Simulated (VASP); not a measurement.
Given:

```
CELL_PARAMETERS angstrom
      3.43479    -4.35977     0.00000
      3.43479     4.35977     0.00000
      0.00000     0.00000     3.28905
ATOMIC_POSITIONS crystal
  Fe 0.50000 0.50000 0.50000
  Cl 0.74510 0.25490 0.50000
  Cl 0.25490 0.74510 0.50000
  Cl 0.28129 0.28129 0.00000
  Cl 0.71871 0.71871 0.00000
```

These are LDA (Ceperley-Alder, Perdew-Zunger), VASP's LDA PAW potentials (set 64) (plane waves; VASP) values and carry that method's errors. Settings: 400 eV cut-off, Gaussian smearing of 0.050 eV, potentials Fe Cl.

The run has a spin-polarised start. Other spin orders were not tried in this run.

Give the spin-up energies of bands 8 to 21 at the high-symmetry points, in eV from the Fermi level.

```json
[
 {"band": "8", "Γ": "-4.60", "Y": "-4.07", "C0": "-4.15", "Z": "-4.43", "A0": "-4.92", "T": "-4.98", "S": "-4.40", "R": "-4.42"},
 {"band": "9", "Γ": "-4.28", "Y": "-3.47", "C0": "-3.56", "Z": "-4.39", "A0": "-4.25", "T": "-4.28", "S": "-4.23", "R": "-4.40"},
 {"band": "10", "Γ": "-2.85", "Y": "-2.98", "C0": "-2.89", "Z": "-3.78", "A0": "-3.71", "T": "-3.67", "S": "-2.86", "R": "-3.95"},
 {"band": "11", "Γ": "-2.83", "Y": "-2.89", "C0": "-2.87", "Z": "-3.68", "A0": "-3.06", "T": "-3.02", "S": "-2.69", "R": "-3.31"},
 {"band": "12", "Γ": "-2.60", "Y": "-2.60", "C0": "-2.60", "Z": "-3.04", "A0": "-2.47", "T": "-2.46", "S": "-2.68", "R": "-2.96"},
 {"band": "13", "Γ": "-1.62", "Y": "-2.20", "C0": "-2.22", "Z": "-2.82", "A0": "-2.10", "T": "-1.99", "S": "-2.43", "R": "-2.64"},
 {"band": "14", "Γ": "-1.46", "Y": "-2.13", "C0": "-2.13", "Z": "-2.42", "A0": "-1.87", "T": "-1.82", "S": "-1.49", "R": "-1.64"},
 {"band": "15", "Γ": "-0.63", "Y": "-1.47", "C0": "-1.47", "Z": "-1.98", "A0": "-1.58", "T": "-1.59", "S": "-1.02", "R": "-1.46"},
 {"band": "16", "Γ": "-0.54", "Y": "-1.26", "C0": "-1.19", "Z": "-1.24", "A0": "-1.46", "T": "-1.57", "S": "-0.89", "R": "-1.37"},
 {"band": "17", "Γ": "-0.41", "Y": "-0.54", "C0": "-0.54", "Z": "-1.16", "A0": "-1.22", "T": "-1.22", "S": "-0.67", "R": "-1.23"},
 {"band": "18", "Γ": "-0.32", "Y": "-0.28", "C0": "-0.33", "Z": "-0.83", "A0": "-0.54", "T": "-0.49", "S": "-0.44", "R": "-0.91"},
 {"band": "19", "Γ": "0.05", "Y": "-0.11", "C0": "-0.10", "Z": "-0.72", "A0": "-0.25", "T": "-0.15", "S": "-0.07", "R": "-0.77"},
 {"band": "20", "Γ": "1.24", "Y": "0.64", "C0": "0.76", "Z": "0.67", "A0": "1.10", "T": "1.16", "S": "1.24", "R": "0.94"},
 {"band": "21", "Γ": "1.83", "Y": "1.22", "C0": "1.22", "Z": "1.14", "A0": "1.73", "T": "1.79", "S": "1.49", "R": "1.36"}
]
```

Give the spin-down energies of bands 8 to 21 at the high-symmetry points, in eV from the Fermi level.

| band | Γ | Y | C0 | Z | A0 | T | S | R |
|---|---|---|---|---|---|---|---|---|
| 8 | -4.20 | -3.49 | -3.64 | -4.33 | -4.86 | -4.92 | -4.22 | -4.36 |
| 9 | -3.79 | -3.35 | -3.40 | -4.07 | -3.75 | -3.77 | -3.74 | -3.95 |
| 10 | -2.81 | -2.74 | -2.63 | -3.33 | -3.36 | -3.31 | -2.66 | -3.62 |
| 11 | -2.55 | -2.58 | -2.58 | -3.16 | -2.36 | -2.32 | -2.65 | -2.83 |
| 12 | -1.67 | -2.15 | -2.21 | -2.82 | -1.97 | -1.92 | -2.23 | -2.50 |
| 13 | -0.80 | -2.11 | -2.00 | -2.69 | -1.96 | -1.91 | -1.73 | -2.46 |
| 14 | -0.54 | -1.79 | -1.79 | -2.35 | -1.68 | -1.63 | -0.71 | -1.51 |
| 15 | -0.34 | -0.90 | -0.85 | -1.78 | -1.36 | -1.38 | -0.63 | -1.13 |
| 16 | -0.31 | -0.69 | -0.68 | -0.55 | -0.56 | -0.55 | -0.55 | -1.05 |
| 17 | -0.09 | -0.28 | -0.28 | -0.31 | -0.28 | -0.28 | -0.19 | -0.29 |
| 18 | 0.12 | 0.73 | 0.73 | 0.13 | 0.05 | 0.04 | 0.34 | 0.22 |
| 19 | 0.82 | 0.83 | 0.79 | 0.53 | 0.57 | 0.63 | 0.73 | 0.29 |
| 20 | 1.86 | 1.35 | 1.45 | 1.35 | 1.81 | 1.86 | 1.86 | 1.67 |
| 21 | 2.45 | 1.84 | 1.84 | 1.84 | 2.35 | 2.40 | 2.13 | 2.00 |

It has no gap at this level: it comes out as a metal or semimetal.

The structure comes from a computed database's FeCl4 entry (Cmmm); how it stands against other phases isn't given here. It was relaxed first, which changed the volume by -20 %.
